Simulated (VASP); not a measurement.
The input files of a VASP run:

### POSCAR
```
GaSe
1
    1.8870900000     1.0895120000     8.7047000000
   -1.8870900000     1.0895120000     8.7047000000
    0.0000000000    -2.1790240000     8.7047000000
Ga Se
2 2
Direct
  0.9531900000   0.9531900000   0.9531900000
  0.0464630000   0.0464630000   0.0464630000
  0.2423330000   0.2423330000   0.2423330000
  0.4240270000   0.4240270000   0.4240270000
```

### KPOINTS
```
Automatic mesh
0
Gamma
5 5 5
0 0 0
```

### INCAR
```
SYSTEM = GaSe
PREC = Accurate
ENCUT = 400
EDIFF = 1E-6
NELM = 100
ALGO = Normal
LREAL = .FALSE.
LASPH = .TRUE.
ISMEAR = 0
SIGMA = 0.05
GGA = PE
LMAXMIX = 4
LWAVE = .FALSE.
LCHARG = .FALSE.
ISIF = 2
ICHARG = 11
```

POTCAR, in this order: Ga_d Se (PBE.64 set). Program: vasp_std.

The run wrote:

standard output:
```
 POSCAR found type information on POSCAR GaSe
 POSCAR found :  2 types and       4 ions
 Reading from existing POTCAR
 Reading from existing POTCAR
 LDA part: xc-table for (Slater+PW92), standard interpolation
 WARNING: stress and forces are not correct
 POSCAR, INCAR and KPOINTS ok, starting setup
 WAVECAR not read
 WARNING: CHGCAR is incomplete

 -----------------------------------------------------------------------------
|                                                                             |
|     EEEEEEE  RRRRRR   RRRRRR   OOOOOOO  RRRRRR      ###     ###     ###     |
|     E        R     R  R     R  O     O  R     R     ###     ###     ###     |
|     E        R     R  R     R  O     O  R     R     ###     ###     ###     |
|     EEEEE    RRRRRR   RRRRRR   O     O  RRRRRR       #       #       #      |
|     E        R   R    R   R    O     O  R   R                               |
|     E        R    R   R    R   O     O  R    R      ###     ###     ###     |
|     EEEEEEE  R     R  R     R  OOOOOOO  R     R     ###     ###     ###     |
|                                                                             |
|     ICHARG>10                                                               |
|                                                                             |
|       ---->  I REFUSE TO CONTINUE WITH THIS SICK JOB ... BYE!!! <----       |
|                                                                             |
 -----------------------------------------------------------------------------
```

**Question.** Read the log: what went wrong, and how is it fixed?

**Answer.** The cause: ICHARG = 11 asks for a fixed density, but there is no CHGCAR. VASP stops with an error: ERROR: charge density could not be read from file CHGCAR for ICHARG>10 ----> I REFUSE TO CONTINUE WITH THIS SICK JOB ... BYE!!! <---- To mend it, run self-consistently first and keep its CHGCAR, or remove ICHARG. The plain static run on this cell (PBE GGA, plane waves, VASP's PBE PAW potentials (set 64)) converges, and its OSZICAR ends with
```
   1 F= -.15118478E+02 E0= -.15118478E+02  d E =-.137676E-15
```

The structure comes from a computed database's GaSe entry (R3m); how it stands against other phases isn't given here. The cell was not relaxed at this level.
